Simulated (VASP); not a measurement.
# TiP (I4_1/amd) in VASP: relaxation of cell and atoms with r2SCAN

Aim: the relaxation of cell and atoms of TiP with r2SCAN.

Program: VASP 6.6.1. These are calculated values, not measurements. Logs are shortened: lines on timing, memory, paths and dates and some standing lists are left out, and cuts for length are marked.

## (1) The cell of the first run

It takes space group I4_1/amd (No. 141, tetragonal). Conventional cell: a = 3.280 Å, b = 3.280 Å, c = 11.227 Å, α = 90.00°, β = 90.00°, γ = 90.00°. Ti (site symmetry -4m2) has 4 P at 2.32 Å within 3.1 Å. Within 3.1 Å of P (site symmetry -4m2) lie 4 Ti at 2.32 Å.

## (2) Relaxation of cell and atoms, r2SCAN

Contents of POSCAR:

```
TiP
1.0
    0.0000000000      3.2802063300      0.0000000000
    3.2802063300      0.0000000000      0.0000000000
    1.6401036700      1.6401036700     -5.6133458000
Ti P
2 2
Direct
    0.0000000000      0.0000000000      0.0000000000
    0.7500000000      0.2500000000      0.5000000000
    0.5000000000      0.5000000000      0.0000000000
    0.2500000000      0.7500000000      0.5000000000
```

Contents of INCAR.step1:

```
SYSTEM = TiP
  ALGO = Normal
  EDIFF = 1E-4
  ENCUT = 600
  GGA = PE
  ISMEAR = 0
  LASPH = .True.
  LCHARG = .False.
  LREAL = .False.
  LWAVE = .True.
  NELM = 100
  PREC = Accurate
  SIGMA = 0.2735
```

Contents of INCAR.step2:

```
SYSTEM = TiP
  ALGO = Normal
  EDIFF = 1E-6
  EDIFFG = -0.01
  ENCUT = 600
  IBRION = 2
  ISIF = 3
  ISMEAR = 0
  ISTART = 1
  LASPH = .True.
  LCHARG = .False.
  LMIXTAU = .True.
  LREAL = .False.
  LWAVE = .False.
  METAGGA = R2SCAN
  NELM = 100
  NSW = 80
  PREC = Accurate
  SIGMA = 0.2735
```

Contents of KPOINTS:

```
k-points
0
Gamma
  8 8 8
  0 0 0
```

Potentials or basis: VASP PAW PBE potentials, release 64 (Ti_sv, P).

On the command line:

```bash
> cat potpaw_PBE.64/Ti_sv/POTCAR potpaw_PBE.64/P/POTCAR > POTCAR
> cp INCAR.step1 INCAR
> mpirun -np 1 vasp_std > vasp.out
> cp INCAR.step2 INCAR
> mpirun -np 1 vasp_std > vasp.out
```

OUTCAR:

```text
SYSTEM = TiP
   EDIFF = 1E-6
   EDIFFG = -0.01
   ENCUT = 600
   IBRION = 2
   ISIF = 3
   ISMEAR = 0
   ISTART = 1
   LASPH = .True.
   LREAL = .False.
   METAGGA = R2SCAN
   NELM = 100
   NSW = 80
   PREC = Accurate

 ion  position               nearest neighbor table
   1  0.000  0.000  0.000-   3 2.32   3 2.32   3 2.32   3 2.32
   2  0.750  0.250  0.500-   4 2.32   4 2.32   4 2.32   4 2.32
   3  0.500  0.500  0.000-   1 2.32   1 2.32   1 2.32   1 2.32
   4  0.250  0.750  0.500-   2 2.32   2 2.32   2 2.32   2 2.32

  LATTYP: Found a body centered tetragonal cell.
 ALAT       =     3.2802063300
 C/A-ratio  =     3.4225565317

  Lattice vectors:

 A1 = (  -1.6401036700,   1.6401026600,   5.6133458000)
 A2 = (   1.6401026600,  -1.6401036700,   5.6133458000)
 A3 = (   1.6401036700,   1.6401036700,  -5.6133458000)

Analysis of symmetry for initial positions (statically):
=====================================================================
 Subroutine PRICEL returns:
 Original cell was already a primitive cell.

 Routine SETGRP: Setting up the symmetry group for a
 body centered tetragonal supercell.

 Subroutine GETGRP returns: Found 16 space group operations
 (whereof  8 operations were pure point group operations)
 out of a pool of 16 trial point group operations.

The static configuration has the point symmetry D_2d.
 The point group associated with its full space group is D_4h.

Analysis of symmetry for dynamics (positions and initial velocities):
=====================================================================
 Subroutine PRICEL returns:
 Original cell was already a primitive cell.

 Routine SETGRP: Setting up the symmetry group for a
 body centered tetragonal supercell.

 Subroutine GETGRP returns: Found 16 space group operations
 (whereof  8 operations were pure point group operations)
 out of a pool of 16 trial point group operations.

The dynamic configuration has the point symmetry D_2d.
 The point group associated with its full space group is D_4h.

 Subroutine INISYM returns: Found 16 space group operations
 (whereof  8 operations are pure point group operations),
 and found     1 'primitive' translations

----------------------------------------------------------------------------------------

                                     Primitive cell

  volume of cell :      60.3982

  direct lattice vectors                    reciprocal lattice vectors
     0.000000000  3.280206330  0.000000000     0.000000000  0.304858871  0.089073464
     3.280206330  0.000000000  0.000000000     0.304858871  0.000000000  0.089073464
     1.640103670  1.640103670 -5.613345800     0.000000000  0.000000000 -0.178146873

  length of vectors
     3.280206330  3.280206330  6.073675260     0.317605122  0.317605122  0.178146873

  position of ions in fractional coordinates (direct lattice)
     0.000000000  0.000000000  0.000000000
     0.750000000  0.250000000  0.500000000
     0.500000000  0.500000000  0.000000000
     0.250000000  0.750000000  0.500000000

  ion indices of the primitive-cell ions
   primitive index   ion index
                 1           1
                 2           2
                 3           3
                 4           4

----------------------------------------------------------------------------------------

 KPOINTS: k-points

Automatic generation of k-mesh.
 Grid dimensions read from file:
 generate k-points for:    8    8    8

 Generating k-lattice:

  Cartesian coordinates                     Fractional coordinates (reciprocal lattice)
     0.000000000  0.038107359  0.011134183     0.125000000  0.000000000  0.000000000
     0.038107359  0.000000000  0.011134183     0.000000000  0.125000000  0.000000000
     0.000000000  0.000000000 -0.022268359     0.000000000  0.000000000  0.125000000

  Length of vectors
     0.039700640  0.039700640  0.022268359

  Shift w.r.t. Gamma in fractional coordinates (k-lattice)
     0.000000000  0.000000000  0.000000000

 Subroutine IBZKPT returns following result:
 ===========================================

 Found     59 irreducible k-points:

 Following reciprocal coordinates:
            Coordinates               Weight
  0.000000  0.000000  0.000000      1.000000
  0.125000  0.000000  0.000000      8.000000
  0.250000  0.000000  0.000000      8.000000
  0.375000  0.000000  0.000000      8.000000
  0.500000  0.000000  0.000000      4.000000
  0.125000  0.125000  0.000000      8.000000
[... 16 lines left out ...]
  0.250000  0.000000  0.125000      4.000000
  0.375000  0.000000  0.125000      8.000000
 [... further k-points ...]
   k-points           NKPTS =     59   k-points in BZ     NKDIM =     59   number of bands    NBANDS=     21
   number of dos      NEDOS =    301   number of ions     NIONS =      4
   total plane-waves  NPLWV =  39200
   dimension x,y,z NGX =    28 NGY =   28 NGZ =   50
   dimension x,y,z NGXF=    56 NGYF=   56 NGZF=  100
   ions per type =               2   2
   NGX,Y,Z   is equivalent  to a cutoff of  14.19, 14.19, 13.69 a.u.
   NGXF,Y,Z  is equivalent  to a cutoff of  28.38, 28.38, 27.37 a.u.
 SYSTEM =  TiP
   PREC   = accura    normal or accurate (medium, high low for compatibility)
   ISTART =      1    job   : 0-new  1-cont  2-samecut
   ICHARG =      0    charge: 1-file 2-atom 10-const
   ISPIN  =      1    spin polarized calculation?
   LNONCOLLINEAR =      F non collinear calculations
   LSORBIT =      F    spin-orbit coupling
   LASPH  =      T    aspherical Exc in radial PAW
   ENCUT  =  600.0 eV  44.10 Ry    6.64 a.u.   6.55  6.55 12.13*2*pi/ulx,y,z
   NELM   =    100;   NELMIN=  2; NELMDL=  0     # of ELM steps
   EDIFF  = 0.1E-05   stopping-criterion for ELM
   LREAL  =      F    real-space projection
   EDIFFG = -.1E-01   stopping-criterion for IOM
   NSW    =     80    number of steps for IOM
   IBRION =      2    ionic relax: 0-MD 1-quasi-New 2-CG
   NFREE  =      1    steps in history (QN), initial steepest desc. (CG)
   ISIF   =      3    stress and relaxation
   ISYM   =      2    0-nonsym 1-usesym 2-fastsym
   POTIM  = 0.5000    time-step for ionic-motion
   TEBEG  =    0.0;   TEEND  =   0.0 temperature during run
   PSTRESS=    0.0 pullay stress
   NELECT =      34.0000    total number of electrons
   NUPDOWN=      -1.0000    fix difference up-down
   EMIN   =  10.00;   EMAX   =-10.00  energy-range for DOS
   EFERMI =   0.00;   METHOD = LEGACY
   ISMEAR =     0;   SIGMA  =   0.27  broadening in eV -4-tet -1-fermi 0-gaus
   EFERMI_NEDOS =   21; number of points for ismear=-14 and -15
   IALGO  =     38    algorithm
   IMIX   =      4    mixing-type and parameters
     AMIX     =   0.40;   BMIX     =  1.00
     AMIX_MAG =   1.60;   BMIX_MAG =  1.00
  volume/ion in A,a.u.               =      15.10       101.90
  Fermi-wavevector in a.u.,A,eV,Ry     =   1.351740  2.554418 24.860571  1.827200
  Thomas-Fermi vector in A             =   2.479137
   LORBIT       =      0    0 simple, 1 ext, 2 COOP (PROOUT), +10 PAW based schemes
   METAGGA = R2SCAN    functional components
   LHFCALC =     F    Hartree Fock is set to
   AEXX    =    0.0000 exact exchange contribution
   IVDW    =     0    specifies the selected vdW correction
   LEPSILON=     F    determine dielectric tensor
   LRPA    =     F    only Hartree local field effects (RPA)
 conjugate gradient relaxation of ions
 non-spin polarized calculation
 Gauss-broadening in eV      SIGMA  =   0.27
  energy-cutoff  :      600.00
  volume of cell :       60.40
 maximum number of plane-waves:      2058
 NGX is ok and might be reduce to    28
   NGX = 13   NGY = 13   NGZ = 25

--------------------------------------- Ionic step        1  -------------------------------------------

 number of electron      34.0000002 magnetization

 Free energy of the ion-electron system (eV)
  ---------------------------------------------------
  ext. energy  EPLUGINS =         0.00000000
  ---------------------------------------------------
  free energy    TOTEN  =       -46.39682356 eV

  energy without entropy =      -46.28179786  energy(sigma->0) =      -46.33931071

------------------------ aborting loop because EDIFF is reached ----------------------------------------

  FORCE on cell =-STRESS in cart. coord.  units (eV):
  Direction    XX          YY          ZZ          XY          YZ          ZX
  --------------------------------------------------------------------------------------
  -------------------------------------------------------------------------------------
  Total        8.7525648      8.7525648     -0.6986247     -0.0000000      0.0000001      0.0000001
  in kB      232.1783910    232.1783910    -18.5323457     -0.0000000      0.0000017      0.0000017
  external PRESSURE =     148.6081455 kB  Pullay stress =       0.0000000 kB
[... 95 lines left out ...]
  FREE ENERGIE OF THE ION-ELECTRON SYSTEM (eV)
  ---------------------------------------------------
  free  energy   TOTEN  =       -46.7563042044 eV

  energy  without entropy=      -46.6184460482  energy(sigma->0) =      -46.68737513

[... ionic steps 4 to 8 ...]

--------------------------------------- Ionic step        9  -------------------------------------------

 number of electron      33.9999990 magnetization

------------------------ aborting loop because EDIFF is reached ----------------------------------------

  FORCE on cell =-STRESS in cart. coord.  units (eV):
  Direction    XX          YY          ZZ          XY          YZ          ZX
  --------------------------------------------------------------------------------------
  -------------------------------------------------------------------------------------
  Total       -0.7309235     -0.7309235     -0.1695540     -0.0000000      0.0000000      0.0000000
  in kB      -18.5701371    -18.5701371     -4.3077569     -0.0000000      0.0000003      0.0000003
  external PRESSURE =     -13.8160104 kB  Pullay stress =       0.0000000 kB
[... 61 lines left out ...]
  energy  without entropy=      -46.6345462639  energy(sigma->0) =      -46.71808937

--------------------------------------- Ionic step       11  -------------------------------------------

 number of electron      33.9999992 magnetization

 Free energy of the ion-electron system (eV)
  ---------------------------------------------------
  ext. energy  EPLUGINS =         0.00000000
  ---------------------------------------------------
  free energy    TOTEN  =       -46.80163164 eV

  energy without entropy =      -46.63460569  energy(sigma->0) =      -46.71811866

 E-fermi :   9.2802     XC(G=0): -12.2332

 val. band max:        9.2672067496   @ k =   0.2500   0.2500   0.1250
 cond. band min:       9.2825863292   @ k =  -0.1250  -0.1250   0.3750
 fundamental gap:      0.0153795797
 Fermi energy:         9.2801886598

 k-point     1 :       0.0000    0.0000    0.0000
  band No.  band energies     occupation
      1     -50.2486      2.00000
      2     -50.2166      2.00000
      3     -25.5097      2.00000
      4     -25.5097      2.00000
      5     -25.5027      2.00000
      6     -25.4894      2.00000
[... 550 lines left out ...]
      5     -25.5059      2.00000
      6     -25.4746      2.00000
[... 13 lines left out ...]
     20      10.6154      0.00000
     21      10.9951      0.00000

 [... further k-points ...]
[... 5 lines left out ...]
  --------------------------------------------------------------------------------------
  -------------------------------------------------------------------------------------
  Total       -0.0118736     -0.0118736     -0.0340088     -0.0000000      0.0000000      0.0000000
  in kB       -0.3037260     -0.3037260     -0.8699441     -0.0000000      0.0000001      0.0000001
  external PRESSURE =      -0.4924653 kB  Pullay stress =       0.0000000 kB
[... 19 lines left out ...]
  FREE ENERGIE OF THE ION-ELECTRON SYSTEM (eV)
  ---------------------------------------------------
  free  energy   TOTEN  =       -46.8016316380 eV

  energy  without entropy=      -46.6346056896  energy(sigma->0) =      -46.71811866

 reached required accuracy - stopping structural energy minimisation
```

Run time: 28 min. Hardware: 1 thread of Intel Xeon 6975P-C (Granite Rapids), shared host; peak memory 0.27 GiB.

Results:

```yaml
Free_energy: -46.8016 eV
Relaxed_volume: 15.66 Å³/atom
Relaxed_cell: a = 3.442 Å, b = 3.442 Å, c = 5.821 Å, α = 72.80°, β = 72.80°, γ = 90.00°
Space_group_after_relaxing_to_0.1_Å: I4_1/amd (No. 141)
Energy_gained_by_relaxing: 101.2 meV/atom
Ionic_steps: 11
Pressure_after_relaxing: 0.0 GPa
Band_gap_on_the_k_mesh: zero (bands 17 and 18 overlap by 0.92 eV)
```

The path:
| step | energy change (eV) | largest force (eV/Å) | pressure (GPa) | volume (Å³) |
| --- | --- | --- | --- | --- |
| 1 | 0.0000 | 0.0000 | 14.86 | 60.40 |
| 2 | 0.1589 | 0.0000 | -14.90 | 73.20 |
| 3 | -0.3595 | 0.0000 | -1.94 | 65.77 |
| 4 | -0.3600 | 0.0000 | -1.48 | 65.59 |
| 5 | -0.3599 | 0.0000 | -1.21 | 65.48 |
| 6 | -0.3827 | 0.0000 | -0.67 | 64.49 |
| 7 | -0.4018 | 0.0000 | 0.44 | 62.91 |
| 8 | -0.4032 | 0.0000 | 0.92 | 62.34 |
| 9 | -0.4016 | 0.0000 | -1.38 | 63.06 |
| 10 | -0.4048 | 0.0000 | -0.06 | 62.64 |
| 11 | -0.4048 | 0.0000 | -0.05 | 62.63 |

Final structure:
```yaml
crystal:
  lattice:
    - [0.00000, 3.44165, 0.00000]
    - [3.44165, 0.00000, 0.00000]
    - [1.72083, 1.72083, -5.28781]
  atoms:
    - { symbol: Ti, position: [0.00000, 0.00000, 0.00000] }
    - { symbol: Ti, position: [0.75000, 0.25000, 0.50000] }
    - { symbol: P, position: [0.50000, 0.50000, 0.00000] }
    - { symbol: P, position: [0.25000, 0.75000, 0.50000] }
```

Caveat: the PAW data sets were made with another functional, which shifts forces and pressure a little.
